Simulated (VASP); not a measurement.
An input for Quantum ESPRESSO's pw.x (written as the equivalent of a VASP run, and not itself run):

```
&CONTROL
  calculation = 'scf'
  pseudo_dir = './pseudo'
  outdir = './out'
  tprnfor = .true.
  tstress = .true.
/
&SYSTEM
  ibrav = 0
  nat = 2
  ntyp = 2
  ecutwfc = 84
  occupations = 'smearing'
  smearing = 'gaussian'
  degauss = 0.003675
  input_dft = 'pbe'
/
&ELECTRONS
  conv_thr = 7.3e-09
  electron_maxstep = 100
/
ATOMIC_SPECIES
  B 10.810 B.upf
  As 74.922 As.upf
CELL_PARAMETERS angstrom
     0.0180616    2.4082175    2.4082175
     2.4262791    0.0000000    2.4262791
     2.4082175    2.4082175    0.0180616
ATOMIC_POSITIONS crystal
  B    0.0000000  0.0000000  0.0000000
  As   0.2500000  0.2500000  0.2500000
K_POINTS automatic
  10 10 10 0 0 0
```

Q: Write the VASP files for the same calculation (PBE).

A: Several could match; the one computed here: 
### POSCAR
```
BAs
1.0
  0.0180616313   2.4082175096   2.4082175096
  2.4262791409   0.0000000000   2.4262791409
  2.4082175096   2.4082175096   0.0180616313
B As
1 1
direct
  0.0000000000   0.0000000000   0.0000000000
  0.2500000000   0.2500000000   0.2500000000
```

### KPOINTS
```
kpoints
0
Gamma
 10 10 10
```

### INCAR
```
SYSTEM = BAs
PREC = Accurate; ENCUT = 600; LREAL = .False.
LASPH = .True.
EDIFF = 1E-7; NELM = 100; ALGO = Normal
LMAXMIX = 4
ISMEAR = 0; SIGMA = 0.05
GGA = PE
ISIF = 2
LWAVE = .False.; LCHARG = .False.
```

POTCAR, in this order: B As (PBE.64 set). Program: vasp_std.

What does not carry over: the potentials are each code's own (VASP's PAW set, PseudoDojo norm-conserving files in pw.x), so ENCUT and ecutwfc are chosen apart and not converted; conv_thr bounds pw.x's estimated SCF error, while EDIFF bounds the energy change between steps.

The compound is BAs in the zinc blende structure. This cell was strained or had an atom moved on purpose.
